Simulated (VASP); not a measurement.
VASP runs on Nb (bcc) share one base input (PBE GGA, plane waves, VASP's PBE PAW potentials (set 64)) and change the settings named in each case.

POSCAR:
```
Nb
1
   -1.6500000000     1.6500000000     1.6500000000
    1.6500000000    -1.6500000000     1.6500000000
    1.6500000000     1.6500000000    -1.6500000000
Nb
1
Direct
  0.0000000000   0.0000000000   0.0000000000
```

**KPOINTS**
```
Automatic mesh
0
gamma
 14 14 14
```

**INCAR**
```
# general
SYSTEM   =  Nb
PREC     =  Accurate
ENCUT    =  400
LREAL    =  .False.
LASPH    =  .True.

# electronic loop
EDIFF    =  1E-6
NELM     =  100
ALGO     =  Normal
LMAXMIX  =  4

# smearing
ISMEAR   =  1
SIGMA    =  0.1

# functional
GGA      =  PE

# ions
ISIF     =  2

# output
LWAVE    =  .False.
LCHARG   =  .False.
```

POTCAR, in this order: Nb_sv (PBE.64 set). Program: vasp_std.

```tsv
change	E(σ→0) (eV/atom)	pressure (GPa)	−TS (eV)	irreducible k-points
base run	-10.2080	0.83	-0.0001	104
KPOINTS 3×3×3 Γ-centred mesh	-10.3046	-1.27	-0.0131	4
KPOINTS 9×9×9 Γ-centred mesh	-10.2214	0.24	-0.0018	35
KPOINTS 11×11×11 Γ-centred mesh	-10.2026	1.54	-0.0012	56
KPOINTS 13×13×13 Γ-centred mesh	-10.2201	0.04	0.0012	84
KPOINTS 17×17×17 Γ-centred mesh	-10.2126	0.39	0.0005	165
KPOINTS 19×19×19 Γ-centred mesh	-10.2144	0.65	-0.0002	220
KPOINTS 20×20×20 Γ-centred mesh	-10.2132	0.51	0.0002	256
```

Energy and pressure scatter from mesh to mesh instead of converging smoothly.

The base run's pressure lies -0.65 GPa from that at 700 eV (Pulay error).

Left out are runs that ran out of time, are held back, or changed the cell or the kind of run, fixed moments of cells without a moment, rows past the twelfth, gaps on odd meshes, pressures of charged cells and columns that move by less than the noise.

The compound is Nb in the bcc structure. The cell was not relaxed at this level.
